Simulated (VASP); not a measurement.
# A VASP study of Cs2LiP (revPBE + D3(BJ)): structure first, properties next, part 3 of 5

What structure does Cs2LiP take at this level, and what are its properties? The cell is generated by rule, not measured, and may not be a known phase. The atoms of the start are displaced at random from the sites of a Cmmm cell.

VASP 6.6.1, plane waves and PAW; the level of theory is named at each step.

So far, gap on the k-mesh (eV): step 4 (second relaxation) 0.856.

## Step 5: Density, ELF and potential (revPBE + D3(BJ))

Level of this step: revPBE with D3(BJ); plane waves and PAW (Cs_sv, Li_sv, P); invented cell (VASP).

The relaxed cell gets a fresh self-consistent run, on a basis set for its own volume, to fix the density and to check the remaining stress.

INCAR

```
SYSTEM = Cs2LiP
PREC = Accurate
ENCUT = 650
EDIFF = 1E-06
NELM = 100
ISMEAR = 0
SIGMA = 0.05
LREAL = .FALSE.
ALGO = Normal
GGA = RE
IVDW = 12
NBANDS = 19
LORBIT = 11
LWAVE = .FALSE.
LCHARG = .TRUE.
ISIF = 2
LELF = .TRUE.
LVHAR = .TRUE.
```

POSCAR

```
Cs2LiP
1.0
    4.1044531854     -4.3064394911      1.2268414110
    3.3664888358      3.2037219930      0.0582207037
    1.2816001304     -1.4214227380      5.7819633365
Cs Li P
2 1 1
Direct
    0.0847142068      0.1322068170      0.0841663233
    0.4177081829      0.6139060970      0.4175290673
    0.7515536250      0.8772127099      0.7506768217
    0.7507589851      0.3769113760      0.7509927879
```

KPOINTS

```
Automatic mesh
0
Gamma
4 4 4
0 0 0
```

Potentials, in the order of the species: Cs_sv, Li_sv and P (PBE family, release 64).

Run with:

```
> mpirun -np 2 vasp_std
```

The log of the run:

```text
[banner, memory and clock lines left out]
running    2 mpi-ranks, on    1 nodes
 distrk:  each k-point on    2 cores,    1 groups
 distr:  one band on    1 cores,    2 groups

 POSCAR found type information on POSCAR CsLiP
 POSCAR found :  3 types and       4 ions
 [... a notice as in an earlier step ...]

 LDA part: xc-table for (Slater+PW92), standard interpolation
|                                                                             |
|           W    W    AA    RRRRR   N    N  II  N    N   GGGG   !!!           |
|           W    W   A  A   R    R  NN   N  II  NN   N  G    G  !!!           |
|           W    W  A    A  R    R  N N  N  II  N N  N  G       !!!           |
|           W WW W  AAAAAA  RRRRR   N  N N  II  N  N N  G  GGG   !            |
|           WW  WW  A    A  R   R   N   NN  II  N   NN  G    G                |
|           W    W  A    A  R    R  N    N  II  N    N   GGGG   !!!           |
|                                                                             |
|     The number of bands has been changed from the values supplied in        |
|     The orbitals not found in the WAVECAR file will be initialized with     |
|     random numbers, which is usually adequate. For correlated               |
|     calculations, however, you should redo the groundstate calculation.     |
|     I found NBANDS = 19. Now, NBANDS = 20.                                  |
|                                                                             |

 POSCAR, INCAR and KPOINTS ok, starting setup
 FFT: planning ... GRIDC
 FFT: planning ... GRID_SOFT
 FFT: planning ... GRID
 WAVECAR not read
 entering main loop
       N       E                     dE             d eps       ncg     rms          rms(c)
DAV:   1     0.178223029454E+03    0.17822E+03   -0.11649E+04  1440   0.130E+03
DAV:   2     0.690506632795E+01   -0.17132E+03   -0.16672E+03  1864   0.222E+02
DAV:   3    -0.112136369579E+02   -0.18119E+02   -0.18079E+02  2260   0.705E+01
DAV:   4    -0.121938370639E+02   -0.98020E+00   -0.97675E+00  2380   0.132E+01
DAV:   5    -0.122623493122E+02   -0.68512E-01   -0.68510E-01  2020   0.230E+00    0.510E+00
DAV:   6    -0.983357931839E+01    0.24288E+01   -0.62460E+00  1688   0.699E+00    0.288E+00
DAV:   7    -0.962189449295E+01    0.21168E+00   -0.14789E+00  1940   0.413E+00    0.151E+00
DAV:   8    -0.961023401075E+01    0.11660E-01   -0.26267E-01  1672   0.176E+00    0.533E-01
DAV:   9    -0.960113063806E+01    0.91034E-02   -0.15089E-01  1944   0.138E+00    0.480E-01
DAV:  10    -0.960177188234E+01   -0.64124E-03   -0.10087E-02  1720   0.445E-01    0.217E-01
DAV:  11    -0.960068563984E+01    0.10862E-02   -0.14861E-02  1844   0.350E-01    0.533E-02
DAV:  12    -0.960069600516E+01   -0.10365E-04   -0.19128E-03  1744   0.176E-01    0.806E-02
DAV:  13    -0.960068467654E+01    0.11329E-04   -0.11109E-04  1728   0.499E-02    0.175E-02
DAV:  14    -0.960068956451E+01   -0.48880E-05   -0.19951E-05  2028   0.190E-02    0.769E-03
DAV:  15    -0.960068912893E+01    0.43558E-06   -0.28480E-06  1416   0.724E-03
   1 F= -.11034526E+02 E0= -.11034526E+02  d E =-.857664E-13
```

Wall time 40 s (2 MPI ranks of Intel Xeon 6975P-C (Granite Rapids), shared host); peak memory 0.6 GiB.

OUTCAR, selected parts (step 5):

```text
   k-points           NKPTS =     36   k-points in BZ     NKDIM =     36   number of bands    NBANDS=     20

   ENCUT  =  650.0 eV  47.77 Ry    6.91 a.u.  12.63  9.66 12.66*2*pi/ulx,y,z

   NELECT =      26.0000    total number of electrons

 E-fermi :   2.2105

 k-point     1 :       0.0000    0.0000    0.0000
  band No.  band energies     occupation
    ...
      9      -7.1027      2.00000
     10      -5.8309      2.00000
     11       1.1329      2.00000
     12       1.3484      2.00000
     13       1.3548      2.00000
     14       2.8255      0.00000
     15       4.2366      0.00000
     16       6.0728      0.00000
     17       6.0828      0.00000
     18       6.2897      0.00000
    ...

 Edisp (eV)   -1.43384

  Total      -0.00804     0.00630    -0.02926    -0.02068    -0.01277    -0.00308
  in kB      -0.08645     0.06772    -0.31466    -0.22247    -0.13730    -0.03310
  external pressure =       -0.11 kB  Pullay stress =        0.00 kB

 POSITION                                       TOTAL-FORCE (eV/Angst)
 -----------------------------------------------------------------------------------
      0.90065     -0.06090      0.59827        -0.002205     -0.001457      0.001677
      4.31628     -0.42554      2.96234         0.006659      0.006626     -0.001990
      6.99991     -1.49320      5.31349        -0.009246     -0.004536      0.000678
      5.31280     -3.09306      5.28522         0.004792     -0.000633     -0.000365
 -----------------------------------------------------------------------------------
    total drift:                                0.000109     -0.000190      0.000111

  FREE ENERGIE OF THE ION-ELECTRON SYSTEM (eV)
  ---------------------------------------------------
  free  energy   TOTEN  =       -11.0345255454 eV

  energy  without entropy=      -11.0345255454  energy(sigma->0) =      -11.03452555

[... 2 parts as in an earlier step ...]

[... 13 further parts left out ...]
```

Numbers from this step:

```
SCF cycles                     : 15
bands                          : 20
Fermi energy                   : 2.211 eV
pressure                       : -0.01111 GPa
gap on the k-mesh              : 0.8561 eV
least direct gap on the k-mesh : 1.471 eV
```

Valence electrons inside each PAW sphere by angular momentum. Sphere charges, by row:

| atom | s (e) | p (e) | d (e) | tot (e) |
| --- | --- | --- | --- | --- |
| Cs1 | 1.844 | 4.693 | 0.053 | 6.589 |
| Cs2 | 1.844 | 4.693 | 0.053 | 6.59 |
| Li3 | 2.039 | 0.064 | 0 | 2.103 |
| P4 | 1.029 | 1.45 | 0 | 2.479 |

Electrostatic potential energy in the bc plane at fractional x = 0.751, with atoms of Li and P within 0.2 Å of it. With pseudopotentials it is smooth inside the atoms' cores, unlike the true potential.

Values in eV, 18 rows by 14 columns, each cell a mean:
```
  2   3   4   3   2   1   2   3   4   3   2   1   1   1
  1   2   2   0  -6 -10  -7  -1   2   3   1  -1  -2  -2
 -2   1   0 -10 -36 -49 -40 -12  -1   1  -2  -7 -12  -8
 -5  -1  -4 -29 -61 -63 -63 -34  -5  -1  -4 -26 -45 -30
 -6  -1  -4 -33 -62 -63 -63 -38  -6  -1  -5 -31 -53 -36
 -3   0  -2 -17 -50 -59 -54 -21  -3   0  -3 -13 -24 -15
  0   2   1  -3 -15 -23 -17  -4   1   2   0  -3  -4  -3
  2   3   3   2   0   0   0   2   3   3   2   1   0   0
  2   3   4   4   3   3   3   4   4   3   2   2   1   2
  2   2   3   3   3   3   3   3   3   3   2   2   2   2
  1   2   2   2   2   3   2   2   2   2   1   1   1   1
  1   1   1   1   1   1   1   1   1   1   1   1   1   1
  0   0   0   0   1   1   1   0   0   0   0   0   0   0
  0   0   0   0   0   1   1   0   0   0   0   0   0   0
  0   0   0   1   1   1   1   1   1   0   0   0   0   0
  1   1   1   2   2   2   2   2   1   1   1   1   1   1
  2   2   3   3   3   3   3   3   3   2   2   1   1   1
  2   3   3   4   4   4   4   4   3   3   2   2   2   2
```
Columns run along b (4.6 Å; values clipped at the 3rd and 97th percentile), rows up along c (6.1 Å). Atoms in or near the plane, at fractional coordinates: Li at (0.88, 0.75), P at (0.38, 0.75).

Valence density in the bc plane at fractional x = 0.751, with atoms of Li and P within 0.2 Å of it. It is the smooth field of the valence electrons, not physical close to the nuclei.

Ten steps, logarithmic in the rise over the least value, from '_' (-0.09 × 1e0 e/Å³) to '@' (7.36 × 1e0 e/Å³), each cell a mean:
```
::::::----------::::::::::::
::::--==========--::::::::::
::--====++++++====--::--++==
----==++==::==++==----##@@##
----==++==__--++==----%%@@%%
----==++++====++==----++##++
::----====++====----::::::::
::::------==------::::::::::
::::::::------::::::::::::::
::::::::::::::::::::::::....
::::::::::::::::::::::......
::::::::::::::::::::::::..::
::::::::::::::::::::::::::::
::::::::::::::::::::::::::::
::::::::::::::::::::::::..::
::::::::::::::::::::::......
::::::::::::::::::::::......
::::::::::::::::::::::::::::
```
Columns run along b (4.6 Å), rows up along c (6.1 Å). Atoms in or near the plane, at fractional coordinates: Li at (0.88, 0.75), P at (0.38, 0.75).

ELF in the bc plane at fractional x = 0.751, with atoms of Li and P within 0.2 Å of it. It is the smooth field of the valence electrons, not physical close to the nuclei.

Values in units of 1e-1, 18 rows by 14 columns, each cell a mean:
```
3.6 5.8 6.9 7.5 7.8 7.9 7.9 7.6 7.0 6.1 3.8 1.3 0.6 1.1
3.0 6.8 8.0 8.3 8.3 8.2 8.3 8.3 8.1 7.2 3.4 0.5 0.2 0.4
1.3 6.4 8.5 8.5 7.7 7.0 7.6 8.5 8.5 7.1 1.7 0.7 2.1 0.9
0.5 5.5 8.6 8.3 5.7 3.4 5.2 8.1 8.6 6.5 0.7 5.0 9.0 6.2
0.5 5.4 8.6 8.2 5.1 2.5 4.5 8.0 8.6 6.3 0.6 6.2 9.6 7.5
0.9 6.0 8.5 8.4 7.1 5.7 6.8 8.4 8.6 6.9 1.2 2.0 5.1 2.6
2.2 6.8 8.3 8.5 8.3 8.1 8.2 8.5 8.3 7.3 2.8 0.3 0.2 0.2
3.7 6.4 7.5 7.9 8.1 8.2 8.1 7.9 7.5 6.6 4.1 1.1 0.4 0.8
2.5 4.0 5.2 6.2 6.8 6.9 6.8 6.1 5.3 4.2 2.7 1.2 0.7 1.0
0.9 1.4 2.1 2.9 3.8 4.1 3.8 3.0 2.2 1.6 1.0 0.6 0.5 0.6
0.4 0.5 0.6 0.8 1.0 1.1 1.1 0.9 0.7 0.6 0.4 0.3 0.2 0.3
0.5 0.7 0.7 0.5 0.3 0.3 0.3 0.5 0.8 0.8 0.6 0.3 0.2 0.2
0.9 1.4 1.3 0.7 0.3 0.2 0.3 0.7 1.3 1.5 0.9 0.3 0.2 0.3
1.1 1.6 1.5 0.8 0.3 0.2 0.3 0.8 1.5 1.6 1.0 0.3 0.2 0.3
0.8 1.1 1.0 0.6 0.3 0.2 0.3 0.5 0.9 1.0 0.7 0.3 0.2 0.3
0.5 0.6 0.6 0.6 0.7 0.7 0.6 0.6 0.6 0.5 0.4 0.2 0.2 0.3
0.7 0.9 1.3 1.8 2.4 2.7 2.4 1.8 1.3 0.9 0.6 0.4 0.3 0.4
1.8 2.8 3.9 4.9 5.7 6.0 5.8 5.0 4.0 2.9 1.8 1.0 0.6 0.9
```
Columns run along b (4.6 Å), rows up along c (6.1 Å). Atoms in or near the plane, at fractional coordinates: Li at (0.88, 0.75), P at (0.38, 0.75).

In this run the pressure is -0.01 GPa, small enough to go on.

## Step 6: Bands along the symmetry lines (revPBE + D3(BJ))

Levels along the symmetry lines show where the bands peak and cross; KPOINTS_OPT computes them in the converged potential.

INCAR

```
SYSTEM = Cs2LiP
PREC = Accurate
ENCUT = 650
EDIFF = 1E-06
NELM = 100
ISMEAR = 0
SIGMA = 0.05
LREAL = .FALSE.
ALGO = Normal
GGA = RE
IVDW = 12
NBANDS = 27
LORBIT = 11
LWAVE = .FALSE.
LCHARG = .FALSE.
KPAR = 2
```

POSCAR is that of step 5.

KPOINTS is that of step 5.

KPOINTS_OPT

```
Line mode
16
Line-mode
Reciprocal
  0.00000000   0.50000000   0.00000000 X
  0.00000000   0.00000000   0.00000000 GAMMA

  0.00000000   0.00000000   0.00000000 GAMMA
  0.00000000   0.00000000   0.50000000 Y

  0.00000000   0.50000000   0.50000000 L
  0.00000000   0.00000000   0.00000000 GAMMA

  0.00000000   0.00000000   0.00000000 GAMMA
  0.50000000   0.00000000   0.00000000 Z

  0.50000000   0.50000000   0.00000000 N
  0.00000000   0.00000000   0.00000000 GAMMA

  0.00000000   0.00000000   0.00000000 GAMMA
  0.50000000   0.00000000   0.50000000 M

  0.50000000   0.50000000   0.50000000 R
  0.00000000   0.00000000   0.00000000 GAMMA
```

Run with:

```
> mpirun -np 2 vasp_std
```

The log of the run:

```text
[... set-up lines as in an earlier step ...]
 entering main loop
       N       E                     dE             d eps       ncg     rms          rms(c)
DAV:   1     0.169139405963E+03    0.16914E+03   -0.11326E+04  1944   0.970E+02
DAV:   2     0.691873215829E+01   -0.16222E+03   -0.15358E+03  2402   0.180E+02
DAV:   3    -0.113148986223E+02   -0.18234E+02   -0.18140E+02  3077   0.568E+01
DAV:   4    -0.122158130006E+02   -0.90091E+00   -0.89444E+00  3053   0.994E+00
DAV:   5    -0.122629113001E+02   -0.47098E-01   -0.47096E-01  2722   0.161E+00    0.510E+00
DAV:   6    -0.982573397658E+01    0.24372E+01   -0.41958E+00  2383   0.513E+00    0.264E+00
DAV:   7    -0.962568064510E+01    0.20005E+00   -0.12964E+00  2624   0.317E+00    0.165E+00
DAV:   8    -0.962753655080E+01   -0.18559E-02   -0.34843E-01  2453   0.155E+00    0.607E-01
DAV:   9    -0.960080532105E+01    0.26731E-01   -0.16639E-01  2744   0.117E+00    0.491E-01
DAV:  10    -0.959947140975E+01    0.13339E-02   -0.18584E-02  2427   0.474E-01    0.161E-01
DAV:  11    -0.960113280236E+01   -0.16614E-02   -0.49553E-03  2286   0.248E-01    0.908E-02
DAV:  12    -0.960071328215E+01    0.41952E-03   -0.30490E-03  2528   0.170E-01    0.765E-02
DAV:  13    -0.960068572850E+01    0.27554E-04   -0.51711E-04  2303   0.734E-02    0.112E-02
DAV:  14    -0.960068897766E+01   -0.32492E-05   -0.40049E-05  2429   0.225E-02    0.734E-03
DAV:  15    -0.960068917883E+01   -0.20117E-06   -0.67928E-06  2319   0.891E-03
   1 F= -.11034526E+02 E0= -.11034526E+02  d E =-.907830E-28
 Start KPOINTS_OPT (optional k-point list driver)
k-point batch [1-36\112]
       N       E                     dE             ncg
DAV:   1    -0.290413808120E+04   -0.15061E+05     1944
DAV:   2    -0.871197445155E+04   -0.58078E+04     2372
DAV:   3    -0.935549867804E+04   -0.64352E+03     2900
DAV:   4    -0.940253577418E+04   -0.47037E+02     3248
DAV:   5    -0.940432651531E+04   -0.17907E+01     2554
DAV:   6    -0.940435232375E+04   -0.25808E-01     2712
DAV:   7    -0.940435301789E+04   -0.69414E-03     2581
DAV:   8    -0.940435303024E+04   -0.12353E-04     2637
DAV:   9    -0.940435303056E+04   -0.31519E-06     1716
[...]
k-point batch [109-112\112]
       N       E                     dE             ncg
DAV:   1     0.113330452578E+05   -0.51146E+03      216
DAV:   2     0.106911243577E+05   -0.64192E+03      268
DAV:   3     0.106202598698E+05   -0.70864E+02      320
DAV:   4     0.106147491423E+05   -0.55107E+01      376
DAV:   5     0.106146039321E+05   -0.14521E+00      263
DAV:   6     0.106146003805E+05   -0.35515E-02      288
DAV:   7     0.106146003373E+05   -0.43263E-04      257
DAV:   8     0.106146003360E+05   -0.12561E-05      280
DAV:   9     0.106146003360E+05   -0.15652E-07      191
```

Elapsed: 2.4 min, on 2 MPI ranks; peak memory 1.1 GiB; 4.7 min of CPU time.

Parts of OUTCAR (step 6):

```text
   k-points           NKPTS =     36   k-points in BZ     NKDIM =     36   number of bands    NBANDS=     27

   NELECT =      26.0000    total number of electrons

 E-fermi :   2.3490

 k-point     1 :       0.0000    0.0000    0.0000
  band No.  band energies     occupation
    ...
      9      -7.1027      2.00000
     10      -5.8308      2.00000
     11       1.1330      2.00000
     12       1.3485      2.00000
     13       1.3548      2.00000
     14       2.8255      0.00000
     15       4.2366      0.00000
     16       6.0727      0.00000
     17       6.0827      0.00000
     18       6.2885      0.00000
    ...

 Edisp (eV)   -1.43384

  Total      -0.00795     0.00644    -0.02900    -0.02081    -0.01277    -0.00308
  in kB      -0.08550     0.06924    -0.31188    -0.22385    -0.13737    -0.03315
  external pressure =       -0.11 kB  Pullay stress =        0.00 kB

 POSITION                                       TOTAL-FORCE (eV/Angst)
 -----------------------------------------------------------------------------------
      0.90065     -0.06090      0.59827        -0.002475     -0.001720      0.001680
      4.31628     -0.42554      2.96234         0.006928      0.006894     -0.001991
      6.99991     -1.49320      5.31349        -0.009256     -0.004536      0.000672
      5.31280     -3.09306      5.28522         0.004803     -0.000638     -0.000362
 -----------------------------------------------------------------------------------
    total drift:                                0.000130     -0.000195      0.000120

  FREE ENERGIE OF THE ION-ELECTRON SYSTEM (eV)
  ---------------------------------------------------
  free  energy   TOTEN  =       -11.0345255953 eV

  energy  without entropy=      -11.0345255953  energy(sigma->0) =      -11.03452560

[... 8 parts as in an earlier step ...]

[... 8 further parts left out ...]
```

Within 0.02 Å the cell has space group Cm; at a tight tolerance a small distortion makes it P1.

This step gave:

| Quantity | Value |
| --- | --- |
| bands | 27 |
| Fermi energy | 2.349 eV |
| pressure | -0.01094 GPa |
| least gap on mesh and path | 0.8555 eV |
| least direct gap on mesh and path | 1.471 eV |

Electronic bands along the path, in eV, zero at the valence-band top; v1 is the highest filled band, c1 the lowest empty one:

| point | v4 | v3 | v2 | v1 | c1 | c2 | c3 | c4 |
| --- | --- | --- | --- | --- | --- | --- | --- | --- |
| X | -7.73 | -1.28 | -0.41 | -0.40 | 1.62 | 1.63 | 3.75 | 3.90 |
| 0.53 of the way | -7.76 | -1.08 | -0.55 | -0.54 | 1.86 | 2.56 | 2.57 | 3.06 |
| Γ | -7.80 | -0.84 | -0.62 | -0.61 | 0.86 | 2.27 | 4.10 | 4.11 |
| 0.53 of the way | -7.58 | -0.96 | -0.70 | -0.43 | 1.88 | 1.92 | 3.28 | 3.68 |
| Y | -7.48 | -0.97 | -0.57 | -0.27 | 1.61 | 2.52 | 2.87 | 3.55 |
| jump to L | -7.56 | -1.19 | -0.16 | 0.00 | 1.85 | 2.43 | 3.48 | 3.62 |
| 0.53 of the way | -7.65 | -0.99 | -0.63 | -0.34 | 2.14 | 2.49 | 2.56 | 3.53 |
| Γ | -7.80 | -0.84 | -0.62 | -0.61 | 0.86 | 2.27 | 4.10 | 4.11 |
| 0.53 of the way | -7.58 | -0.96 | -0.70 | -0.44 | 1.88 | 1.92 | 3.28 | 3.67 |
| Z | -7.48 | -0.96 | -0.57 | -0.27 | 1.61 | 2.51 | 2.88 | 3.54 |
| jump to N | -7.56 | -1.19 | -0.15 | 0.00 | 1.85 | 2.42 | 3.48 | 3.63 |
| 0.47 of the way | -7.63 | -1.01 | -0.56 | -0.27 | 2.15 | 2.37 | 2.77 | 3.52 |
| Γ | -7.80 | -0.84 | -0.62 | -0.61 | 0.86 | 2.27 | 4.10 | 4.11 |
| 0.47 of the way | -7.61 | -0.93 | -0.73 | -0.47 | 1.73 | 1.97 | 3.40 | 3.73 |
| M | -7.48 | -0.96 | -0.57 | -0.27 | 1.61 | 2.50 | 2.88 | 3.54 |
| jump to R | -7.55 | -1.19 | -0.15 | 0.00 | 1.84 | 2.43 | 3.49 | 3.64 |
| 0.53 of the way | -7.62 | -1.07 | -0.56 | -0.42 | 2.24 | 2.47 | 2.94 | 3.24 |
| Γ | -7.80 | -0.84 | -0.62 | -0.61 | 0.86 | 2.27 | 4.10 | 4.11 |

Of the projections kept (Cs, Li, P), the largest for each band there; the rest of the weight can lie on other orbitals:

| point | v4 | v3 | v2 | v1 | c1 | c2 | c3 | c4 |
| --- | --- | --- | --- | --- | --- | --- | --- | --- |
| X | P 0.90 | P 0.72 | P 0.82 | P 0.82 | Cs 0.87 | Cs 0.87 | Cs 0.76 | Cs 0.71 |
| Γ | P 0.94 | P 0.82 | P 0.75 | P 0.75 | Cs 0.57 | Cs 0.72 | Cs 1.00 | Cs 1.00 |
| Y | P 0.78 | P 0.75 | P 0.84 | P 0.79 | Cs 1.00 | Cs 0.62 | Cs 0.64 | Cs 0.89 |
| L | P 0.79 | P 0.72 | P 0.83 | P 0.84 | Cs 0.82 | Cs 0.86 | Cs 0.72 | Cs 0.94 |
| Γ | P 0.94 | P 0.82 | P 0.75 | P 0.75 | Cs 0.57 | Cs 0.72 | Cs 1.00 | Cs 1.00 |
| Z | P 0.78 | P 0.75 | P 0.84 | P 0.79 | Cs 1.00 | Cs 0.62 | Cs 0.64 | Cs 0.89 |

The path finds the gap of the mesh within 0.02 eV, so the mesh comes close to both band edges.

(Part 3 of 5 ends here.)

[Lines on the potential files, build, host, timing and source positions are cut from VASP's logs without a mark.]

[Logs are printed without paths, hosts, clocks, repeated set-up lines and the standing remarks that a program may print on its own settings, such as how far it seeks lower states.]

[Hosts, paths, dates, database ids (printed as entryN), source tags and the programs' standing remarks are cut or masked in the printed files.]

[A measured line is paired with the nearest computed mode of its activity, which favours agreement.]

[In band tables of VASP the shares of atoms and orbitals are scaled to a sum of 1 inside the atoms' spheres.]
